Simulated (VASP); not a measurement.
Energy against volume of EuS (rock salt). Computed with vdW-DF2, VASP's PBE PAW potentials (set 64) (plane waves; VASP 6.6.1). Run with 520 eV cut-off, 8×8×8 Γ-centred mesh, Gaussian smearing of 0.050 eV, potentials Eu_2 S.

The 4f electrons are frozen in the core of the lanthanide potential, so 4f levels, which can set the real gap, and their magnetism are missing.

```json
[
 {"V (Å³/atom)": "26.173", "E (eV/atom)": "-3.21466"},
 {"V (Å³/atom)": "26.982", "E (eV/atom)": "-3.21914"},
 {"V (Å³/atom)": "27.792", "E (eV/atom)": "-3.21533"},
 {"V (Å³/atom)": "28.601", "E (eV/atom)": "-3.20447"}
]
```

Question: Fit these four points and predict the energy of the run at 25.363 Å³/atom.

Answer: A cubic in V^(−2/3), the third-order Birch-Murnaghan form, passes through the four points with V0 = 26.99 Å³/atom and B0 = 54 GPa, and gives -3.2004 eV/atom there. The run gave -3.2004 eV/atom, +0.0 meV/atom from the fit; all five points give B0 = 54 GPa.

The compound is EuS in the rock salt structure. It was relaxed first.
